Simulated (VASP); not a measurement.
# Pd8S in VASP: single point with PBE+D3(BJ)

Aim: the single point of Pd8S with PBE+D3(BJ).

All numbers are computed with VASP 6.6.1; they aren't measurements. Logs are shortened: lines on timing, memory, paths and dates and some standing lists are left out, and cuts for length are marked.

### 1 The cell of the first run

The cell holds a slab with vacuum, 18 atoms: a = 5.501 Å, b = 5.501 Å, c = 22.335 Å, α = 90.00°, β = 90.00°, γ = 90.00°.

### 2 Single point, PBE+D3(BJ)

File INCAR:

```
  PREC = Accurate
  ENCUT = 400
  EDIFF = 1E-6
  ISMEAR = 1
  SIGMA = 0.1
  LREAL = F
  LASPH = T
  NELM = 120
  ALGO = Normal
  ISIF = 2
  LWAVE = F
  LCHARG = F
  GGA = PE
  IVDW = 12
  NBANDS = 101
  GGA_COMPAT = F
  NELMDL = -8
```

File KPOINTS:

```
Automatic mesh
0
Gamma
  6 6 1
```

File POSCAR:

```
Pd8S
1.0
    5.5012907576      0.0000000000      0.0000000000
    0.0000000000      5.5012907576      0.0000000000
    0.0000000000      0.0000000000     22.3350000000
Pd S
16 2
Direct
    0.2500000000      0.2500000000      0.1119319500
    0.7500000000      0.2500000000      0.1119319500
    0.2500000000      0.7500000000      0.1119319500
    0.7500000000      0.7500000000      0.1119319500
    0.0000000000      0.0000000000      0.1990150000
    0.5000000000      0.0000000000      0.1990150000
    0.0000000000      0.5000000000      0.1990150000
    0.5000000000      0.5000000000      0.1990150000
    0.2499487885      0.2499212980      0.2887745452
    0.7499643513      0.2499278256      0.2851501892
    0.2499483881      0.7499395213      0.2851519584
    0.7499626600      0.7499256027      0.2887725512
   -0.0001880611     -0.0001115136      0.3774692509
    0.4998224549     -0.0002149826      0.3774670249
   -0.0000239630      0.4999058535      0.3774642422
    0.4999243507      0.4997407566      0.3774685109
    0.2497917692      0.2497593432      0.4353126755
    0.7498017743      0.7497369260      0.4352963342
```

Potentials or basis: VASP PAW PBE potentials, release 64 (Pd, S).

Started as:

```
> cat potpaw_PBE.64/Pd/POTCAR potpaw_PBE.64/S/POTCAR > POTCAR
> mpirun -np 1 vasp_std > vasp.out
```

OUTCAR:

```text
PREC = Accurate
   ENCUT = 400
   EDIFF = 1E-6
   ISMEAR = 1
   LREAL = F
   LASPH = T
   NELM = 120
   ISIF = 2
   GGA = PE
   IVDW = 12
   NELMDL = -8
 IVDW          = 12

 ion  position               nearest neighbor table
   1  0.250  0.250  0.112-   5 2.75   6 2.75   7 2.75   8 2.75   2 2.75   3 2.75   3 2.75   2 2.75

   2  0.750  0.250  0.112-   5 2.75   6 2.75   7 2.75   8 2.75   1 2.75   4 2.75   4 2.75   1 2.75

   3  0.250  0.750  0.112-   5 2.75   6 2.75   7 2.75   8 2.75   1 2.75   4 2.75   1 2.75   4 2.75

   4  0.750  0.750  0.112-   5 2.75   6 2.75   7 2.75   8 2.75   2 2.75   3 2.75   2 2.75   3 2.75

   5  0.000  0.000  0.199-  10 2.74  11 2.74   3 2.75   4 2.75   1 2.75   2 2.75   6 2.75   7 2.75
                             7 2.75   6 2.75   9 2.79  12 2.79
   6  0.500  0.000  0.199-  10 2.74  11 2.74   3 2.75   4 2.75   1 2.75   2 2.75   5 2.75   8 2.75
                             8 2.75   5 2.75   9 2.79  12 2.79
   7  0.000  0.500  0.199-  11 2.74  10 2.74   3 2.75   4 2.75   1 2.75   2 2.75   5 2.75   8 2.75
                             5 2.75   8 2.75  12 2.79   9 2.79
   8  0.500  0.500  0.199-  11 2.74  10 2.74   3 2.75   4 2.75   1 2.75   2 2.75   6 2.75   7 2.75
                             6 2.75   7 2.75  12 2.79   9 2.79
   9  0.250  0.250  0.289-  11 2.75  10 2.75  10 2.75  11 2.75  16 2.78  15 2.78  14 2.78  13 2.78
                             5 2.79   6 2.79   7 2.79   8 2.79
  10  0.750  0.250  0.285-   6 2.74   5 2.74   8 2.74   7 2.74   9 2.75  12 2.75  12 2.75   9 2.75
                            16 2.83  13 2.83  15 2.83  14 2.84
  11  0.250  0.750  0.285-   7 2.74   8 2.74   5 2.74   6 2.74   9 2.75  12 2.75  12 2.75   9 2.75
                            14 2.83  15 2.83  13 2.83  16 2.83
  12  0.750  0.750  0.289-  11 2.75  10 2.75  10 2.75  11 2.75  13 2.78  14 2.78  15 2.78  16 2.78
                             8 2.79   7 2.79   6 2.79   5 2.79
  13  1.000  1.000  0.377-  17 2.33  18 2.34  15 2.75  14 2.75  14 2.75  15 2.75  12 2.78   9 2.78
                            10 2.83  11 2.83
  14  0.500  1.000  0.377-  18 2.33  17 2.34  16 2.75  13 2.75  13 2.75  16 2.75   9 2.78  12 2.78
                            11 2.83  10 2.84
  15  1.000  0.500  0.377-  18 2.33  17 2.33  16 2.75  13 2.75  13 2.75  16 2.75   9 2.78  12 2.78
                            10 2.83  11 2.83
  16  0.500  0.500  0.377-  18 2.33  17 2.34  15 2.75  14 2.75  14 2.75  15 2.75   9 2.78  12 2.78
                            10 2.83  11 2.83
  17  0.250  0.250  0.435-  13 2.33  15 2.33  14 2.34  16 2.34
  18  0.750  0.750  0.435-  16 2.33  15 2.33  14 2.33  13 2.34

  LATTYP: Found a simple tetragonal cell.
 ALAT       =     5.5012907576
 C/A-ratio  =     4.0599562874

  Lattice vectors:

 A1 = (   5.5012907576,   0.0000000000,   0.0000000000)
 A2 = (   0.0000000000,   5.5012907576,   0.0000000000)
 A3 = (   0.0000000000,   0.0000000000,  22.3350000000)

Analysis of symmetry for initial positions (statically):
=====================================================================
 Subroutine PRICEL returns:
 Original cell was already a primitive cell.

 Routine SETGRP: Setting up the symmetry group for a
 simple tetragonal supercell.

 Subroutine GETGRP returns: Found  1 space group operations
 (whereof  1 operations were pure point group operations)
 out of a pool of 16 trial point group operations.

The static configuration has the point symmetry C_1 .

Analysis of symmetry for dynamics (positions and initial velocities):
=====================================================================
 Subroutine PRICEL returns:
 Original cell was already a primitive cell.

 Routine SETGRP: Setting up the symmetry group for a
 simple tetragonal supercell.

 Subroutine GETGRP returns: Found  1 space group operations
 (whereof  1 operations were pure point group operations)
 out of a pool of 16 trial point group operations.

The dynamic configuration has the point symmetry C_1 .

 Subroutine INISYM returns: Found  1 space group operations
 (whereof  1 operations are pure point group operations),
 and found     1 'primitive' translations

----------------------------------------------------------------------------------------

                                     Primitive cell

  volume of cell :     675.9509

  direct lattice vectors                    reciprocal lattice vectors
     5.501290758  0.000000000  0.000000000     0.181775522  0.000000000  0.000000000
     0.000000000  5.501290758  0.000000000     0.000000000  0.181775522  0.000000000
     0.000000000  0.000000000 22.335000000     0.000000000  0.000000000  0.044772778

  length of vectors
     5.501290758  5.501290758 22.335000000     0.181775522  0.181775522  0.044772778

  position of ions in fractional coordinates (direct lattice)
     0.250000000  0.250000000  0.111931950
     0.750000000  0.250000000  0.111931950
     0.250000000  0.750000000  0.111931950
     0.750000000  0.750000000  0.111931950
     0.000000000  0.000000000  0.199015000
     0.500000000  0.000000000  0.199015000
[... 10 lines left out ...]
     0.249791769  0.249759343  0.435312676
     0.749801774  0.749736926  0.435296334

  ion indices of the primitive-cell ions
   primitive index   ion index
                 1           1
                 2           2
                 3           3
                 4           4
                 5           5
                 6           6
[... 10 lines left out ...]
                17          17
                18          18

----------------------------------------------------------------------------------------

 KPOINTS: Automatic mesh

Automatic generation of k-mesh.
 Grid dimensions read from file:
 generate k-points for:    6    6    1

 Generating k-lattice:

  Cartesian coordinates                     Fractional coordinates (reciprocal lattice)
     0.030295920  0.000000000  0.000000000     0.166666667  0.000000000  0.000000000
     0.000000000  0.030295920  0.000000000     0.000000000  0.166666667  0.000000000
     0.000000000  0.000000000  0.044772778     0.000000000  0.000000000  1.000000000

  Length of vectors
     0.030295920  0.030295920  0.044772778

  Shift w.r.t. Gamma in fractional coordinates (k-lattice)
     0.000000000  0.000000000  0.000000000

 Subroutine IBZKPT returns following result:
 ===========================================

 Found     20 irreducible k-points:

 Following reciprocal coordinates:
            Coordinates               Weight
  0.000000  0.000000  0.000000      1.000000
  0.166667  0.000000  0.000000      2.000000
  0.000000  0.166667  0.000000      2.000000
  0.333333  0.000000  0.000000      2.000000
  0.000000  0.333333  0.000000      2.000000
  0.500000  0.000000  0.000000      1.000000
[... 12 lines left out ...]
 -0.333333  0.500000  0.000000      2.000000
  0.500000  0.500000  0.000000      1.000000
   k-points           NKPTS =     20   k-points in BZ     NKDIM =     20   number of bands    NBANDS=    101
   number of dos      NEDOS =    301   number of ions     NIONS =     18
   total plane-waves  NPLWV = 194400
   dimension x,y,z NGX =    36 NGY =   36 NGZ =  150
   dimension x,y,z NGXF=    72 NGYF=   72 NGZF=  300
   ions per type =              16   2
   NGX,Y,Z   is equivalent  to a cutoff of  10.88, 10.88, 11.16 a.u.
   NGXF,Y,Z  is equivalent  to a cutoff of  21.76, 21.76, 22.33 a.u.
 SYSTEM =  unknown system
   PREC   = accura    normal or accurate (medium, high low for compatibility)
   ISTART =      0    job   : 0-new  1-cont  2-samecut
   ICHARG =      2    charge: 1-file 2-atom 10-const
   ISPIN  =      1    spin polarized calculation?
   LNONCOLLINEAR =      F non collinear calculations
   LSORBIT =      F    spin-orbit coupling
   LASPH  =      T    aspherical Exc in radial PAW
   ENCUT  =  400.0 eV  29.40 Ry    5.42 a.u.   8.97  8.97 36.42*2*pi/ulx,y,z
   NELM   =    120;   NELMIN=  2; NELMDL= -8     # of ELM steps
   EDIFF  = 0.1E-05   stopping-criterion for ELM
   LREAL  =      F    real-space projection
[... 7 lines left out ...]
   TEBEG  =    0.0;   TEEND  =   0.0 temperature during run
   PSTRESS=    0.0 pullay stress
   NELECT =     172.0000    total number of electrons
   NUPDOWN=      -1.0000    fix difference up-down
   EMIN   =  10.00;   EMAX   =-10.00  energy-range for DOS
   EFERMI =   0.00;   METHOD = LEGACY
   ISMEAR =     1;   SIGMA  =   0.10  broadening in eV -4-tet -1-fermi 0-gaus
   EFERMI_NEDOS =   21; number of points for ismear=-14 and -15
   IALGO  =     38    algorithm
   IMIX   =      4    mixing-type and parameters
     AMIX     =   0.40;   BMIX     =  1.00
     AMIX_MAG =   1.60;   BMIX_MAG =  1.00
  volume/ion in A,a.u.               =      37.55       253.42
  Fermi-wavevector in a.u.,A,eV,Ry     =   1.037399  1.960400 14.642552  1.076197
  Thomas-Fermi vector in A             =   2.171835
   LORBIT       =      0    0 simple, 1 ext, 2 COOP (PROOUT), +10 PAW based schemes
   GGA     = PE    functional components
   LHFCALC =     F    Hartree Fock is set to
   AEXX    =    0.0000 exact exchange contribution
   IVDW    =    12    specifies the selected vdW correction
   LEPSILON=     F    determine dielectric tensor
   LRPA    =     F    only Hartree local field effects (RPA)
 non-spin polarized calculation
 Methfessel and Paxton  Order N= 1 SIGMA  =   0.10
  energy-cutoff  :      400.00
  volume of cell :      675.95
 maximum number of plane-waves:     12344
   NGX = 17   NGY = 17   NGZ = 73

 number of electron     171.9999853 magnetization

 Free energy of the ion-electron system (eV)
  ---------------------------------------------------
  ext. energy  EPLUGINS =         0.00000000
  ---------------------------------------------------
  free energy    TOTEN  =       -89.78115504 eV

  energy without entropy =      -89.77186096  energy(sigma->0) =      -89.77805702

 E-fermi :   0.7267     XC(G=0):  -5.8666

 val. band max:        0.7212935341   @ k =   0.0000   0.3333   0.0000
 cond. band min:       0.7286275880   @ k =   0.0000   0.0000   0.0000
 fundamental gap:      0.0073340539
 Fermi energy:         0.7267326816

 k-point     1 :       0.0000    0.0000    0.0000
  band No.  band energies     occupation
      1     -13.3388      2.00000
      2     -12.7949      2.00000
      3      -5.8348      2.00000
      4      -5.5072      2.00000
      5      -5.3754      2.00000
      6      -5.3754      2.00000
[... 2009 lines left out ...]
     97       4.1306      0.00000
     98       4.1307      0.00000
 [bands above 98 left out]

------------------------ aborting loop because EDIFF is reached ----------------------------------------

 Edisp (eV)   -8.54451

 E8    (eV) :    -3.8666

  FORCE on cell =-STRESS in cart. coord.  units (eV):
  Direction    XX          YY          ZZ          XY          YZ          ZX
  --------------------------------------------------------------------------------------
  -------------------------------------------------------------------------------------
  Total      -5.60253    -5.60253    -0.80381     0.00051     0.01937     0.01546
  in kB     -13.27943   -13.27944    -1.90524     0.00120     0.04591     0.03664
  external pressure =       -9.49 kB  Pullay stress =        0.00 kB

 VOLUME and BASIS-vectors are now :
 -----------------------------------------------------------------------------
  energy-cutoff  :      400.00
  volume of cell :      675.95
      direct lattice vectors                 reciprocal lattice vectors
     5.501290758  0.000000000  0.000000000     0.181775522  0.000000000  0.000000000
     0.000000000  5.501290758  0.000000000     0.000000000  0.181775522  0.000000000
     0.000000000  0.000000000 22.335000000     0.000000000  0.000000000  0.044772778

 POSITION                                       TOTAL-FORCE (eV/Angst)
 -----------------------------------------------------------------------------------
      1.37532      1.37532      2.50000        -0.000046     -0.000047     -0.155077
      4.12597      1.37532      2.50000         0.000159      0.000188      0.091754
      1.37532      4.12597      2.50000         0.000128      0.000213      0.091766
      4.12597      4.12597      2.50000        -0.000047     -0.000061     -0.155072
      0.00000      0.00000      4.44500        -0.000354     -0.000773      0.040510
      2.75065      0.00000      4.44500        -0.000717     -0.000987      0.040795
[... 10 lines left out ...]
      1.37418      1.37400      9.72271         0.002570      0.001865     -0.012926
      4.12488      4.12452      9.72234         0.002216      0.002627     -0.011534
 -----------------------------------------------------------------------------------
    total drift:                               -0.000103     -0.000175     -0.001026

  FREE ENERGIE OF THE ION-ELECTRON SYSTEM (eV)
  ---------------------------------------------------
  free  energy   TOTEN  =       -98.3256628900 eV

  energy  without entropy=      -98.3163688080  energy(sigma->0) =      -98.32256486
```

Run time: 1.6 h. Hardware: 1 thread of Intel Xeon 8259CL, shared host; peak memory 0.87 GiB.

Results:

- Free energy: -98.3257 eV
- Largest force: 0.155 eV/Å
- Band gap on the k mesh: zero (bands 86 and 87 overlap by 0.39 eV)
- Dispersion energy per atom: -0.475 eV

Forces in eV/Å, atoms in the order of the input:
```
Pd   0.000  0.000 -0.155
Pd   0.000  0.000  0.092
Pd   0.000  0.000  0.092
Pd   0.000  0.000 -0.155
Pd   0.000 -0.001  0.041
Pd  -0.001 -0.001  0.041
Pd  -0.001 -0.001  0.041
Pd  -0.001 -0.001  0.041
Pd   0.000  0.000  0.000
Pd  -0.001  0.000 -0.004
Pd   0.001 -0.001 -0.004
Pd  -0.001  0.000  0.001
Pd  -0.001 -0.001 -0.001
Pd   0.001  0.000 -0.001
Pd  -0.002  0.000 -0.001
Pd   0.000  0.001 -0.002
S    0.003  0.002 -0.013
S    0.002  0.003 -0.012
```

Caveat: there is no dipole correction, which matters where the two faces differ.
